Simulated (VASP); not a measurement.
# ZnCr (P4/mmm) in VASP: reference runs

How does ZnCr come out in PBE? The cell is run as given.

All numbers are computed with VASP 6.6.1; they aren't measurements. Logs are shortened: lines on timing, memory, paths and dates and some standing lists are left out, and cuts for length are marked.

**1. The structure**

Symmetry: P4/mmm, No. 123, tetragonal system. The conventional cell has a = 2.741 Å, b = 2.741 Å, c = 3.732 Å, α = 90.00°, β = 90.00°, γ = 90.00°. Zn (site symmetry 4/mmm) is surrounded by 8 Cr at 2.69 Å and 4 Zn at 2.74 Å. Cr (site symmetry 4/mmm) is surrounded by 8 Zn at 2.69 Å and 4 Cr at 2.74 Å.

The cell was built by a generator and needn't be a form met in nature.

**2. Single point, PBE, collinear spin, ferromagnetic start**

The input, INCAR:

```
SYSTEM = ZnCr
PREC     = Accurate       ! precision mode
ENCUT    = 520            ! plane-wave cutoff, eV
EDIFF    = 1E-7           ! SCF threshold, eV
ISMEAR   = -1             ! smearing method
SIGMA    = 0.05           ! smearing width, eV
LREAL    = .FALSE.        ! projectors in reciprocal space
LASPH    = .TRUE.         ! aspherical terms in the spheres
NELM     = 100            ! most SCF steps
ALGO     = Normal         ! electronic algorithm
ISIF     = 2              ! what is computed and relaxed
LWAVE    = .FALSE.        ! write WAVECAR
LCHARG   = .FALSE.        ! write CHGCAR
ISPIN    = 2              ! spin polarisation
MAGMOM   = 0 3            ! initial moments
LORBIT   = 11             ! projections on sites
LMAXMIX  = 4              ! l up to which the mixer works
GGA      = PE             ! functional
NBANDS   = 23             ! bands
```

The input, KPOINTS:

```
regular mesh
0
G
  10 10 7
  0 0 0
```

The input, POSCAR:

```
ZnCr
1.0
    2.7412090700      0.0000000000      0.0000000000
    0.0000000000      2.7412090700      0.0000000000
    0.0000000000      0.0000000000      3.7323867400
Zn Cr
1 1
Direct
    0.5000000000      0.5000000000      0.5000000000
    0.0000000000      0.0000000000      0.0000000000
```

Potentials or basis: VASP PAW PBE potentials, release 64 (Zn, Cr_pv).

Command:

```
> cat potpaw_PBE.64/Zn/POTCAR potpaw_PBE.64/Cr_pv/POTCAR > POTCAR
> mpirun -np 1 vasp_std > vasp.out
```

OUTCAR:

```text
SYSTEM = ZnCr
   PREC = Accurate
   ENCUT = 520
   EDIFF = 1E-7
   ISMEAR = -1
   LREAL = .FALSE.
   LASPH = .TRUE.
   NELM = 100
   ISIF = 2
   ISPIN = 2
   LORBIT = 11
   GGA = PE

 ion  position               nearest neighbor table
   1  0.500  0.500  0.500-   2 2.69   2 2.69   2 2.69   2 2.69   2 2.69   2 2.69   2 2.69   2 2.69

   2  0.000  0.000  0.000-   1 2.69   1 2.69   1 2.69   1 2.69   1 2.69   1 2.69   1 2.69   1 2.69

  LATTYP: Found a simple tetragonal cell.
 ALAT       =     2.7412090700
 C/A-ratio  =     1.3615841203

  Lattice vectors:

 A1 = (   2.7412090700,   0.0000000000,   0.0000000000)
 A2 = (   0.0000000000,   2.7412090700,   0.0000000000)
 A3 = (   0.0000000000,   0.0000000000,   3.7323867400)

Analysis of symmetry for initial positions (statically):
=====================================================================
 Subroutine PRICEL returns:
 Original cell was already a primitive cell.

 Routine SETGRP: Setting up the symmetry group for a
 simple tetragonal supercell.

 Subroutine GETGRP returns: Found 16 space group operations
 (whereof 16 operations were pure point group operations)
 out of a pool of 16 trial point group operations.

The static configuration has the point symmetry D_4h.

Analysis of symmetry for dynamics (positions and initial velocities):
=====================================================================
 Subroutine PRICEL returns:
 Original cell was already a primitive cell.

 Routine SETGRP: Setting up the symmetry group for a
 simple tetragonal supercell.

 Subroutine GETGRP returns: Found 16 space group operations
 (whereof 16 operations were pure point group operations)
 out of a pool of 16 trial point group operations.

The dynamic configuration has the point symmetry D_4h.

Analysis of structural, dynamic, and magnetic symmetry:
=====================================================================
 Subroutine PRICEL returns:
 Original cell was already a primitive cell.

 Routine SETGRP: Setting up the symmetry group for a
 simple tetragonal supercell.

 Subroutine GETGRP returns: Found 16 space group operations
 (whereof 16 operations were pure point group operations)
 out of a pool of 16 trial point group operations.

The overall configuration has the point symmetry D_4h.

 Subroutine INISYM returns: Found 16 space group operations
 (whereof 16 operations are pure point group operations),
 and found     1 'primitive' translations

----------------------------------------------------------------------------------------

                                     Primitive cell

  volume of cell :      28.0460

  direct lattice vectors                    reciprocal lattice vectors
     2.741209070  0.000000000  0.000000000     0.364802529  0.000000000  0.000000000
     0.000000000  2.741209070  0.000000000     0.000000000  0.364802529  0.000000000
     0.000000000  0.000000000  3.732386740     0.000000000  0.000000000  0.267925076

  length of vectors
     2.741209070  2.741209070  3.732386740     0.364802529  0.364802529  0.267925076

  position of ions in fractional coordinates (direct lattice)
     0.500000000  0.500000000  0.500000000
     0.000000000  0.000000000  0.000000000

  ion indices of the primitive-cell ions
   primitive index   ion index
                 1           1
                 2           2

----------------------------------------------------------------------------------------

 KPOINTS: regular mesh

Automatic generation of k-mesh.
 Grid dimensions read from file:
 generate k-points for:   10   10    7

 Generating k-lattice:

  Cartesian coordinates                     Fractional coordinates (reciprocal lattice)
     0.036480253  0.000000000  0.000000000     0.100000000  0.000000000  0.000000000
     0.000000000  0.036480253  0.000000000     0.000000000  0.100000000  0.000000000
     0.000000000  0.000000000  0.038275011     0.000000000  0.000000000  0.142857143

  Length of vectors
     0.036480253  0.036480253  0.038275011

  Shift w.r.t. Gamma in fractional coordinates (k-lattice)
     0.000000000  0.000000000  0.000000000

 Subroutine IBZKPT returns following result:
 ===========================================

 Found     84 irreducible k-points:

 Following reciprocal coordinates:
            Coordinates               Weight
  0.000000  0.000000  0.000000      1.000000
  0.100000  0.000000  0.000000      4.000000
  0.200000  0.000000  0.000000      4.000000
  0.300000  0.000000  0.000000      4.000000
  0.400000  0.000000  0.000000      4.000000
  0.500000  0.000000  0.000000      2.000000
[... 16 lines left out ...]
  0.100000  0.000000  0.142857      8.000000
  0.200000  0.000000  0.142857      8.000000
 [... further k-points ...]
   k-points           NKPTS =     84   k-points in BZ     NKDIM =     84   number of bands    NBANDS=     23
   number of dos      NEDOS =    301   number of ions     NIONS =      2
   total plane-waves  NPLWV =  11200
   dimension x,y,z NGX =    20 NGY =   20 NGZ =   28
   dimension x,y,z NGXF=    40 NGYF=   40 NGZF=   56
   ions per type =               1   1
   NGX,Y,Z   is equivalent  to a cutoff of  12.13, 12.13, 12.47 a.u.
   NGXF,Y,Z  is equivalent  to a cutoff of  24.26, 24.26, 24.94 a.u.
 SYSTEM =  ZnCr
   PREC   = accura    normal or accurate (medium, high low for compatibility)
   ISTART =      0    job   : 0-new  1-cont  2-samecut
   ICHARG =      2    charge: 1-file 2-atom 10-const
   ISPIN  =      2    spin polarized calculation?
   LNONCOLLINEAR =      F non collinear calculations
   LSORBIT =      F    spin-orbit coupling
   LASPH  =      T    aspherical Exc in radial PAW
   ENCUT  =  520.0 eV  38.22 Ry    6.18 a.u.   5.10  5.10  6.94*2*pi/ulx,y,z
   NELM   =    100;   NELMIN=  2; NELMDL= -5     # of ELM steps
   EDIFF  = 0.1E-06   stopping-criterion for ELM
   LREAL  =      F    real-space projection
   EDIFFG = 0.1E-05   stopping-criterion for IOM
   NSW    =      0    number of steps for IOM
   IBRION =     -1    ionic relax: 0-MD 1-quasi-New 2-CG
   NFREE  =      0    steps in history (QN), initial steepest desc. (CG)
   ISIF   =      2    stress and relaxation
   ISYM   =      2    0-nonsym 1-usesym 2-fastsym
   POTIM  = 0.5000    time-step for ionic-motion
   TEBEG  =    0.0;   TEEND  =   0.0 temperature during run
   PSTRESS=    0.0 pullay stress
   NELECT =      24.0000    total number of electrons
   NUPDOWN=      -1.0000    fix difference up-down
   EMIN   =  10.00;   EMAX   =-10.00  energy-range for DOS
   EFERMI =   0.00;   METHOD = LEGACY
   ISMEAR =    -1;   SIGMA  =   0.05  broadening in eV -4-tet -1-fermi 0-gaus
   EFERMI_NEDOS =   21; number of points for ismear=-14 and -15
   IALGO  =     38    algorithm
   IMIX   =      4    mixing-type and parameters
     AMIX     =   0.40;   BMIX     =  1.00
     AMIX_MAG =   1.60;   BMIX_MAG =  1.00
  volume/ion in A,a.u.               =      14.02        94.63
  Fermi-wavevector in a.u.,A,eV,Ry     =   1.554253  2.937111 32.867608  2.415701
  Thomas-Fermi vector in A             =   2.658365
   LORBIT       =     11    0 simple, 1 ext, 2 COOP (PROOUT), +10 PAW based schemes
   GGA     = PE    functional components
   LHFCALC =     F    Hartree Fock is set to
   AEXX    =    0.0000 exact exchange contribution
   IVDW    =     0    specifies the selected vdW correction
   LEPSILON=     F    determine dielectric tensor
   LRPA    =     F    only Hartree local field effects (RPA)
 spin polarized calculation
  energy-cutoff  :      520.00
  volume of cell :       28.05
 maximum number of plane-waves:       776
   NGX = 11   NGY = 11   NGZ = 13

 number of electron      23.9999978 magnetization       1.3369346

 Free energy of the ion-electron system (eV)
  ---------------------------------------------------
  ext. energy  EPLUGINS =         0.00000000
  ---------------------------------------------------
  free energy    TOTEN  =        -9.83870754 eV

  energy without entropy =       -9.81298998  energy(sigma->0) =       -9.82584876

 E-fermi :   5.7487     XC(G=0): -12.2587

 val. band max:        5.7341400136   @ k =   0.4000   0.4000   0.4286
 cond. band min:       5.7493949647   @ k =   0.1000   0.0000   0.4286
 fundamental gap:      0.0152549511
 Fermi energy:         5.7487035409

 spin component 1

 k-point     1 :       0.0000    0.0000    0.0000
  band No.  band energies     occupation
      1     -37.8269      1.00000
      2     -37.5558      1.00000
      3     -37.5558      1.00000
      4      -3.3048      1.00000
      5      -1.7343      1.00000
      6      -1.6208      1.00000
[... 15 lines left out ...]
     22      25.0049      0.00000
     23      27.9525      0.00000

 k-point     2 :       0.1000    0.0000    0.0000
  band No.  band energies     occupation
      1     -37.8246      1.00000
      2     -37.5781      1.00000
      3     -37.5540      1.00000
      4      -3.0900      1.00000
      5      -1.6942      1.00000
      6      -1.5791      1.00000
[... 15 lines left out ...]
     22      24.3791      0.00000
     23      26.0428      0.00000

 k-point     3 :       0.2000    0.0000    0.0000
  band No.  band energies     occupation
      1     -37.8187      1.00000
      2     -37.6360      1.00000
      3     -37.5491      1.00000
      4      -2.4813      1.00000
      5      -1.5836      1.00000
      6      -1.4482      1.00000
[... 15 lines left out ...]
     22      23.3731      0.00000
     23      27.3149      0.00000
[... 495 lines left out ...]
 k-point    23 :       0.1000    0.0000    0.1429
  band No.  band energies     occupation
      1     -37.8263      1.00000
      2     -37.5780      1.00000
      3     -37.5539      1.00000
      4      -2.8766      1.00000
      5      -1.6830      1.00000
      6      -1.5331      1.00000
[... 15 lines left out ...]
     22      24.4678      0.00000
     23      25.7632      0.00000

 k-point    24 :       0.2000    0.0000    0.1429
  band No.  band energies     occupation
      1     -37.8203      1.00000
      2     -37.6359      1.00000
      3     -37.5491      1.00000
      4      -2.3050      1.00000
      5      -1.5596      1.00000
      6      -1.4176      1.00000
[... 15 lines left out ...]
     22      25.2157      0.00000
     23      26.5365      0.00000

 [... further k-points ...]

 spin component 2

 k-point     1 :       0.0000    0.0000    0.0000
  band No.  band energies     occupation
      1     -36.2743      1.00000
      2     -36.2743      1.00000
      3     -36.2255      1.00000
      4      -3.2346      1.00000
      5      -1.7487      1.00000
      6      -1.6048      1.00000
[... 15 lines left out ...]
     22      25.0348      0.00000
     23      28.1517      0.00000

 k-point     2 :       0.1000    0.0000    0.0000
  band No.  band energies     occupation
      1     -36.2977      1.00000
      2     -36.2723      1.00000
      3     -36.2230      1.00000
      4      -3.0195      1.00000
      5      -1.7078      1.00000
      6      -1.5664      1.00000
[... 15 lines left out ...]
     22      24.6228      0.00000
     23      26.2619      0.00000

 k-point     3 :       0.2000    0.0000    0.0000
  band No.  band energies     occupation
      1     -36.3586      1.00000
      2     -36.2672      1.00000
      3     -36.2165      1.00000
      4      -2.4149      1.00000
      5      -1.5866      1.00000
      6      -1.4457      1.00000
[... 15 lines left out ...]
     22      23.6648      0.00000
     23      27.5595      0.00000
[... 495 lines left out ...]
 k-point    23 :       0.1000    0.0000    0.1429
  band No.  band energies     occupation
      1     -36.2976      1.00000
      2     -36.2723      1.00000
      3     -36.2249      1.00000
      4      -2.8118      1.00000
      5      -1.6978      1.00000
      6      -1.5199      1.00000
[... 15 lines left out ...]
     22      24.6978      0.00000
     23      25.9076      0.00000

 k-point    24 :       0.2000    0.0000    0.1429
  band No.  band energies     occupation
      1     -36.3585      1.00000
      2     -36.2672      1.00000
      3     -36.2183      1.00000
      4      -2.2464      1.00000
      5      -1.5594      1.00000
      6      -1.4154      1.00000
[... 15 lines left out ...]
     22      25.3286      0.00000
     23      26.8671      0.00000

 [... further k-points ...]

------------------------ aborting loop because EDIFF is reached ----------------------------------------

  FORCE on cell =-STRESS in cart. coord.  units (eV):
  Direction    XX          YY          ZZ          XY          YZ          ZX
  --------------------------------------------------------------------------------------
  -------------------------------------------------------------------------------------
  Total       -1.9636319     -1.9636319     -0.5885879      0.0000000      0.0000000      0.0000000
  in kB     -112.1759383   -112.1759383    -33.6241247      0.0000000      0.0000000      0.0000000
  external PRESSURE =     -85.9920004 kB  Pullay stress =       0.0000000 kB

 VOLUME and BASIS-vectors are now :
 -----------------------------------------------------------------------------
  energy-cutoff  :      520.00
  volume of cell :       28.05
      direct lattice vectors                 reciprocal lattice vectors
     2.741209070  0.000000000  0.000000000     0.364802529  0.000000000  0.000000000
     0.000000000  2.741209070  0.000000000     0.000000000  0.364802529  0.000000000
     0.000000000  0.000000000  3.732386740     0.000000000  0.000000000  0.267925076

 POSITION                                       TOTAL-FORCE (eV/Angst)
 -----------------------------------------------------------------------------------
      1.37060      1.37060      1.86619         0.000000      0.000000      0.000000
      0.00000      0.00000      0.00000         0.000000      0.000000      0.000000
 -----------------------------------------------------------------------------------
    total drift:                               -0.000000      0.000000      0.000000

  FREE ENERGIE OF THE ION-ELECTRON SYSTEM (eV)
  ---------------------------------------------------
  free  energy   TOTEN  =        -9.8387075365 eV

  energy  without entropy=       -9.8129899798  energy(sigma->0) =       -9.82584876

 total charge

# of ion       s       p       d       tot
------------------------------------------
    1        0.624   0.563   9.706  10.893
    2        0.309   6.231   4.114  10.654
--------------------------------------------------
tot          0.933   6.794  13.820  21.547

 magnetization (x)

# of ion       s       p       d       tot
------------------------------------------
    1       -0.022  -0.034   0.016  -0.040
    2        0.011   0.002   1.340   1.353
--------------------------------------------------
tot         -0.011  -0.032   1.356   1.313
```

Run time: 40 s. Hardware: 1 thread of Intel Xeon 6975P-C (Granite Rapids), shared host; peak memory 0.19 GiB.

Results:

| Property | Result |
| --- | --- |
| Free energy | -9.8387 eV |
| Pressure | -8.6 GPa |
| Band gap on the k mesh | none (metal or under the smearing width) |
| Net moment | 1.34 μB per cell |
| Site moments | Zn -0.04; Cr +1.35 μB |
| Valence electrons inside the program's atomic spheres | Zn 10.89; Cr 10.65 |
